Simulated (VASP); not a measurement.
Method: PBE GGA, VASP's PBE PAW potentials (set 64) (plane waves; VASP).

VASP input:

### KPOINTS
```
K-points
0
Monkhorst
  4 4 3
0 0 0
```

**POSCAR**
```
Sr(GaH)2
1
    4.3773600000     0.0000000000     0.0000000000
   -2.1886800000     3.7909050000     0.0000000000
    0.0000000000     0.0000000000     4.7211000000
Sr Ga H
1 2 2
Direct
  0.0000000000   0.0000000000   0.0000000000
  0.3333330000   0.6666670000   0.4632100000
  0.6666670000   0.3333330000   0.5367900000
  0.3333330000   0.6666670000   0.1078300000
  0.6666670000   0.3333330000   0.8921700000
```

### INCAR
```
! general
SYSTEM  = Sr(GaH)2
PREC    = Accurate
ENCUT   = 400
LREAL   = .FALSE.
LASPH   = .TRUE.

! electronic loop
EDIFF   = 1E-6
NELM    = 100
ALGO    = Normal
LMAXMIX = 4

! smearing
ISMEAR  = 1
SIGMA   = 0.1

! functional
GGA     = PE

! ions
ISIF    = 2

! output
LWAVE   = .FALSE.
LCHARG  = .FALSE.
```

POTCAR, in this order: Sr_sv Ga_d H (PBE.64 set). Program: vasp_std.

What VASP printed:

File OUTCAR:
```
 ion  position               nearest neighbor table
   1  0.000  0.000  0.000-   4 2.58   5 2.58   5 2.58   4 2.58   5 2.58   4 2.58   2 3.34   3 3.34
                             2 3.34   3 3.34   3 3.34   2 3.34   3 3.58   2 3.58   3 3.58   2 3.58
   2  0.333  0.667  0.463-   4 1.68   3 2.55   3 2.55   3 2.55   1 3.34   1 3.34   1 3.34   1 3.58
                             1 3.58   1 3.58
   3  0.667  0.333  0.537-   5 1.68   2 2.55   2 2.55   2 2.55   1 3.34   1 3.34   1 3.34   1 3.58
                             1 3.58   1 3.58
   4  0.333  0.667  0.108-   2 1.68   1 2.58   1 2.58   1 2.58
   5  0.667  0.333  0.892-   3 1.68   1 2.58   1 2.58   1 2.58
  LATTYP: Found a hexagonal cell.
 ALAT       =     4.3773600000
 C/A-ratio  =     1.0785267833
 Subroutine PRICEL returns:
 Original cell was already a primitive cell.
 Subroutine GETGRP returns: Found 12 space group operations
The static configuration has the point symmetry D_3d.
The dynamic configuration has the point symmetry D_3d.
 Subroutine INISYM returns: Found 12 space group operations
 Subroutine IBZKPT returns following result:
 Found     16 irreducible k-points:

 Following reciprocal coordinates:
            Coordinates               Weight
  0.125000  0.125000  0.000000      6.000000
  0.375000  0.125000  0.000000     12.000000
 -0.375000  0.125000  0.000000     12.000000
 -0.125000  0.125000  0.000000      6.000000
  0.375000  0.375000  0.000000      6.000000
 -0.375000  0.375000  0.000000      6.000000
  0.125000  0.125000  0.333333     12.000000
  0.375000  0.125000  0.333333     12.000000
 -0.125000  0.500000  0.333333     12.000000
 -0.375000  0.125000  0.333333     12.000000
 -0.125000 -0.250000  0.333333     12.000000
 -0.125000  0.125000  0.333333      6.000000
 -0.125000 -0.000000  0.333333      6.000000
  0.375000  0.375000  0.333333     12.000000
 -0.375000  0.375000  0.333333      6.000000
 -0.375000 -0.000000  0.333333      6.000000
   k-points           NKPTS =     16   k-points in BZ     NKDIM =     16   number of bands    NBANDS=     23
   number of dos      NEDOS =    301   number of ions     NIONS =      5
   total plane-waves  NPLWV =  28800
   dimension x,y,z NGX =    30 NGY =   30 NGZ =   32
   dimension x,y,z NGXF=    60 NGYF=   60 NGZF=   64
   ions per type =               1   2   2
   PREC   = accura    normal or accurate (medium, high low for compatibility)
   ISTART =      0    job   : 0-new  1-cont  2-samecut
   ICHARG =      2    charge: 1-file 2-atom 10-const
   ISPIN  =      1    spin polarized calculation?
   LNONCOLLINEAR =      F non collinear calculations
   LSORBIT =      F    spin-orbit coupling
   INIWAV =      1    electr: 0-lowe 1-rand  2-diag
   ENCUT  =  400.0 eV  29.40 Ry    5.42 a.u.   7.14  7.14  7.70*2*pi/ulx,y,z
   NELM   =    100;   NELMIN=  2; NELMDL= -5     # of ELM steps
   EDIFF  = 0.1E-05   stopping-criterion for ELM
   LREAL  =      F    real-space projection
   NLSPLINE    = F    spline interpolate recip. space projectors
   LMAXMIX     =    4 max onsite mixed and CHGCAR
   VOSKOWN=      0    Vosko Wilk Nusair interpolation
   EDIFFG = 0.1E-04   stopping-criterion for IOM
   NSW    =      0    number of steps for IOM
   NBLOCK =      1;   KBLOCK =      1    inner block; outer block
   IBRION =     -1    ionic relax: 0-MD 1-quasi-New 2-CG
   NFREE  =      0    steps in history (QN), initial steepest desc. (CG)
   ISIF   =      2    stress and relaxation
   ISYM   =      2    0-nonsym 1-usesym 2-fastsym
   TEIN   =    0.0    initial temperature
   TEBEG  =    0.0;   TEEND  =   0.0 temperature during run
   SMASS  =  -3.00    Nose mass-parameter (am)
   PSTRESS=    0.0 pullay stress
   NELECT =      38.0000    total number of electrons
   EFERMI =   0.00;   METHOD = LEGACY
   ISMEAR =     1;   SIGMA  =   0.10  broadening in eV -4-tet -1-fermi 0-gaus
   IALGO  =     38    algorithm
   LDIAG  =      T    sub-space diagonalisation (order eigenvalues)
...
```

File OSZICAR:
```
       N       E                     dE             d eps       ncg     rms          rms(c)
DAV:   1     0.258004583512E+03    0.25800E+03   -0.16680E+04   736   0.213E+03
DAV:   2     0.805802025670E+01   -0.24995E+03   -0.24637E+03   834   0.446E+02
DAV:   3    -0.160132475687E+02   -0.24071E+02   -0.23974E+02   911   0.127E+02
DAV:   4    -0.168610933389E+02   -0.84785E+00   -0.84749E+00  1207   0.226E+01
DAV:   5    -0.168774284504E+02   -0.16335E-01   -0.16333E-01   985   0.251E+00    0.147E+01
DAV:   6    -0.164040513899E+02    0.47338E+00   -0.58279E-01  1129   0.821E+00    0.871E+00
DAV:   7    -0.162758987055E+02    0.12815E+00   -0.95608E-01   929   0.573E+00    0.142E+00
DAV:   8    -0.162756662706E+02    0.23243E-03   -0.11798E-01  1026   0.249E+00    0.851E-01
DAV:   9    -0.162749779815E+02    0.68829E-03   -0.19317E-02  1039   0.616E-01    0.182E-01
DAV:  10    -0.162750343928E+02   -0.56411E-04   -0.16417E-03   983   0.214E-01    0.931E-02
DAV:  11    -0.162750575825E+02   -0.23190E-04   -0.10224E-04  1195   0.620E-02    0.109E-02
DAV:  12    -0.162750583730E+02   -0.79052E-06   -0.45104E-06   913   0.118E-02
   1 F= -.16275058E+02 E0= -.16275153E+02  d E =0.285133E-03
```

**OUTCAR**
```
------------------------ aborting loop because EDIFF is reached ----------------------------------------
  FORCE on cell =-STRESS in cart. coord.  units (eV):
  Direction    XX          YY          ZZ          XY          YZ          ZX
  --------------------------------------------------------------------------------------
  Total        0.5340511      0.5340511      0.6515437      0.0000000     -0.0000000     -0.0000000
  in kB       10.9218211     10.9218213     13.3246480      0.0000000     -0.0000000     -0.0000000
  external PRESSURE =      11.7227635 kB  Pullay stress =       0.0000000 kB
  volume of cell :       78.34
      direct lattice vectors                 reciprocal lattice vectors
     4.377360000  0.000000000  0.000000000     0.228448197  0.131894627  0.000000000
    -2.188680000  3.790905000  0.000000000     0.000000000  0.263789253  0.000000000
     0.000000000  0.000000000  4.721100000     0.000000000  0.000000000  0.211815043
  FREE ENERGIE OF THE ION-ELECTRON SYSTEM (eV)
  ---------------------------------------------------
  free  energy   TOTEN  =       -16.2750583730 eV

  energy  without entropy=      -16.2753435065  energy(sigma->0) =      -16.27515342
```
(Selected blocks of OUTCAR.)

The structure comes from a computed database's Ga2SrH2 entry (P-3m1); how it stands against other phases isn't given here. The cell was not relaxed at this level. The k-mesh is coarse (spacing up to 0.44 per Å, 2π included), so the numbers may not be converged in it. The run is one of a series of settings (KPOINTS 4×4×3 Monkhorst-Pack mesh against the base run), some of them coarse on purpose.
